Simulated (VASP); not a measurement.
Method: LDA (Ceperley-Alder, Perdew-Zunger), VASP's LDA PAW potentials (set 64) (plane waves; VASP).

Input for VASP

**POSCAR**
```
Li3Sb
8.303160
  0.5627158817   0.0000000000   0.0000000000
 -0.2813579408   0.4873262710   0.0000000000
  0.0000000000   0.0000000000   1.0000000000
Li Sb
6 2
direct
  0.3333330000   0.6666670000   0.9126300000
  0.6666670000   0.3333330000   0.0873700000
  0.6666670000   0.3333330000   0.4126300000
  0.3333330000   0.6666670000   0.5873700000
  0.0000000000   0.0000000000   0.2500000000
  0.0000000000   0.0000000000   0.7500000000
  0.6666670000   0.3333330000   0.7500000000
  0.3333330000   0.6666670000   0.2500000000
```

INCAR:
```
# general
SYSTEM =Li3Sb
PREC   =Accurate
ENCUT  =400   # plane-wave cut-off (eV)
LREAL  =.FALSE.   # projection in real space or not
LASPH  =.TRUE.   # aspherical one-centre terms

# electronic loop
EDIFF  =1E-6
NELM   =100
ALGO   =Normal
LMAXMIX=4

# smearing
ISMEAR =-1   # Fermi-Dirac
SIGMA  =0.02   # width (eV)

# ions
ISIF   =2   # forces and stress, cell fixed

# output
LWAVE  =.FALSE.
LCHARG =.FALSE.
```

File KPOINTS:
```
Automatic mesh
0
Gamma
4 4 2
0 0 0
```

POTCAR, in this order: Li_sv Sb (LDA.64 set). Program: vasp_std.

At this cut-off the stress carries a Pulay error, which pulls relaxed volumes low.

Question: Predict the energy per atom (σ→0), pressure.

Answer: 
| Property | Value |
|---|---|
| energy per atom (σ→0) | -3.430 eV/atom |
| pressure | -3.88 GPa |

File OSZICAR:
```
...
DAV:   7    -0.274360879782E+02    0.10681E+00   -0.49135E-01   372   0.238E+00    0.683E-01
DAV:   8    -0.274359780455E+02    0.10993E-03   -0.90079E-02   382   0.155E+00    0.208E-01
DAV:   9    -0.274361806883E+02   -0.20264E-03   -0.60439E-03   474   0.394E-01    0.126E-01
DAV:  10    -0.274362501854E+02   -0.69497E-04   -0.55825E-04   411   0.179E-01    0.116E-01
DAV:  11    -0.274362623602E+02   -0.12175E-04   -0.86100E-05   458   0.690E-02    0.161E-02
DAV:  12    -0.274362642191E+02   -0.18589E-05   -0.14950E-05   471   0.226E-02    0.771E-03
DAV:  13    -0.274362637207E+02    0.49839E-06   -0.32994E-06   310   0.916E-03
   1 F= -.27436264E+02 E0= -.27436264E+02  d E =-.202708E-10
```

The structure comes from a computed database's Li3Sb entry (P6_3/mmc); how it stands against other phases isn't given here. The cell was not relaxed at this level. The run is one of a series of settings (GGA removed, POTCAR Li_sv Sb (LDA.64 set) against the base run), some of them coarse on purpose.
